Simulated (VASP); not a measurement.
Calculation: PBE GGA, VASP's PBE PAW potentials (set 64) (plane waves; VASP).

Input for VASP

### KPOINTS
```
Automatic mesh
0
G
  11 11 2
```

INCAR:
```
ALGO  =  Normal   ! blocked Davidson
NELM  =  100   ! most electronic steps
LWAVE  =  .FALSE.
LCHARG  =  .FALSE.
EDIFFG  =  -0.02
PREC  =  Accurate
LMAXMIX  =  4   ! l cut-off of mixed one-centre charges
LASPH  =  .TRUE.
SIGMA  =  0.1   ! width (eV)
ENCUT  =  520   ! plane-wave cut-off (eV)
NSW  =  60   ! most ionic steps
ISIF  =  3
SYSTEM  =  Ti4AlN3
LREAL  =  Auto   ! projection in real space or not
ISMEAR  =  1
IBRION  =  2   ! conjugate gradients
EDIFF  =  1E-6   ! SCF stop (eV)
GGA  =  PE   ! PBE
```

POSCAR:
```
Ti4AlN3
1
    1.4970183721    -2.5929119744    -0.0000000000
    1.4970183721     2.5929119744     0.0000000000
    0.0000000000    -0.0000000000    23.4854888836
Ti Al N
8 2 6
Direct
  1.0000000000   0.0000000000   0.1540238697
  1.0000000000   0.0000000000   0.6540238697
  1.0000000000   0.0000000000   0.8459761303
  1.0000000000   0.0000000000   0.3459761303
  0.3333330000   0.6666670000   0.0537321215
  0.6666670000   0.3333330000   0.5537321215
  0.6666670000   0.3333330000   0.9462678785
  0.3333330000   0.6666670000   0.4462678785
  0.3333330000   0.6666670000   0.2500000000
  0.6666670000   0.3333330000   0.7500000000
  1.0000000000   0.0000000000   0.0000000000
  1.0000000000   0.0000000000   0.5000000000
  0.3333330000   0.6666670000   0.6055078463
  0.6666670000   0.3333330000   0.1055078463
  0.6666670000   0.3333330000   0.3944921537
  0.3333330000   0.6666670000   0.8944921537
```

POTCAR, in this order: Ti_sv Al N (PBE.64 set). Program: vasp_std.

### Question
What will the output report for the number of irreducible k-points (NKPTS), number of bands (NBANDS), largest plane-wave count, number of space-group operations, FFT grid (NGX, NGY, NGZ)?

### Answer

```yaml
number of irreducible k-points (NKPTS): 32
number of bands (NBANDS): 79
largest_plane_wave_count: 5008
number_of_space_group_operations: 24
FFT grid (NGX, NGY, NGZ): 24 × 24 × 180
```

The compound is Ti4AlN3 in the sg194 structure. This run relaxes it. Symmetry was kept, so distortions that lower it aren't found. The start is the result of an earlier pass.
